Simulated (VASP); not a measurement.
Level of theory: PBE GGA, VASP's PBE PAW potentials (set 64) (plane waves; VASP).

Input for VASP

**INCAR**
```
SYSTEM = Cu
PREC = Accurate; ENCUT = 400; LREAL = .FALSE.
LASPH = .TRUE.
EDIFF = 1E-6; NELM = 100; ALGO = Normal
LMAXMIX = 4
ISMEAR = 1; SIGMA = 0.1
GGA = PE
ISIF = 2
LWAVE = .FALSE.; LCHARG = .FALSE.
```

POSCAR:
```
Cu
1
    0.0000000000     1.7777620000     1.7797720000
    1.7966010000     0.0000000000     1.7797720000
    1.7966010000     1.7777620000     0.0000000000
Cu
1
Direct
  0.0000000000   0.0000000000   0.0000000000
```

### KPOINTS
```
Automatic mesh
0
Gamma
16 16 16
0 0 0
```

POTCAR, in this order: Cu (PBE.64 set). Program: vasp_std.

The resulting files:

### OUTCAR
```
 ion  position               nearest neighbor table
   1  0.000  0.000  0.000-
  LATTYP: Found a face centered orthorhombic cell.
 ALAT       =     3.5555240000
 B/A-ratio  =     1.0011306350
 C/A-ratio  =     1.0105970315
 Subroutine PRICEL returns:
 Original cell was already a primitive cell.
 Subroutine GETGRP returns: Found  8 space group operations
The static configuration has the point symmetry D_2h.
The dynamic configuration has the point symmetry D_2h.
 Subroutine INISYM returns: Found  8 space group operations
 Subroutine IBZKPT returns following result:
 Found    621 irreducible k-points:

 Following reciprocal coordinates:
            Coordinates               Weight
  0.000000  0.000000  0.000000      1.000000
  0.062500 -0.000000  0.000000      8.000000
  0.125000 -0.000000  0.000000      8.000000
  0.187500  0.000000  0.000000      8.000000
  0.250000 -0.000000  0.000000      8.000000
  0.312500 -0.000000  0.000000      8.000000
  0.375000  0.000000  0.000000      8.000000
  0.437500  0.000000  0.000000      8.000000
...
```

### OSZICAR
```
       N       E                     dE             d eps       ncg     rms          rms(c)
DAV:   1     0.304740194982E+02    0.30474E+02   -0.48964E+03 11611   0.170E+03
DAV:   2    -0.428750986917E+01   -0.34762E+02   -0.32935E+02 11205   0.180E+02
DAV:   3    -0.462499709796E+01   -0.33749E+00   -0.33664E+00 12973   0.257E+01
DAV:   4    -0.462714055643E+01   -0.21435E-02   -0.21432E-02 13161   0.181E+00
DAV:   5    -0.462716547537E+01   -0.24919E-04   -0.24919E-04 12801   0.158E-01    0.771E+00
DAV:   6    -0.406415059358E+01    0.56301E+00   -0.16272E+01 11770   0.941E+01    0.370E+00
DAV:   7    -0.372593142723E+01    0.33822E+00   -0.24648E+00 11899   0.363E+01    0.614E-01
DAV:   8    -0.371380339030E+01    0.12128E-01   -0.46228E-03 12045   0.104E+00    0.287E-01
DAV:   9    -0.371235360067E+01    0.14498E-02   -0.10033E-02 12369   0.215E+00    0.316E-02
DAV:  10    -0.371235469675E+01   -0.10961E-05   -0.47516E-05 16507   0.142E-01    0.842E-03
DAV:  11    -0.371235336412E+01    0.13326E-05   -0.11709E-06  7773   0.240E-02    0.360E-04
DAV:  12    -0.371235339616E+01   -0.32039E-07   -0.51606E-08  6102   0.299E-03
   1 F= -.37123534E+01 E0= -.37123197E+01  d E =-.101057E-03
```

**OUTCAR**
```
------------------------ aborting loop because EDIFF is reached ----------------------------------------
  FORCE on cell =-STRESS in cart. coord.  units (eV):
  Direction    XX          YY          ZZ          XY          YZ          ZX
  --------------------------------------------------------------------------------------
  Total        0.5275662      0.5810351      0.5787233      0.0000000      0.0000000      0.0000000
  in kB       74.3477665     81.8829166     81.5571244      0.0000000      0.0000000      0.0000000
  external PRESSURE =      79.2626025 kB  Pullay stress =       0.0000000 kB
  volume of cell :       11.37
      direct lattice vectors                 reciprocal lattice vectors
     0.000000000  1.777762000  1.779772000    -0.278303307  0.281252496  0.280934861
     1.796601000  0.000000000  1.779772000     0.278303307 -0.281252496  0.280934861
     1.796601000  1.777762000  0.000000000     0.278303307  0.281252496 -0.280934861
 POSITION                                       TOTAL-FORCE (eV/Angst)
 -----------------------------------------------------------------------------------
      0.00000      0.00000      0.00000         0.000000      0.000000      0.000000
 -----------------------------------------------------------------------------------
    total drift:                                0.000000      0.000000      0.000000
  FREE ENERGIE OF THE ION-ELECTRON SYSTEM (eV)
  ---------------------------------------------------
  free  energy   TOTEN  =        -3.7123533962 eV

  energy  without entropy=       -3.7122523390  energy(sigma->0) =       -3.71231971
```
(Selected blocks of OUTCAR.)

The compound is Cu in the fcc structure. The cell was not relaxed at this level, and the lattice is slightly strained from cubic to face-centred orthorhombic.
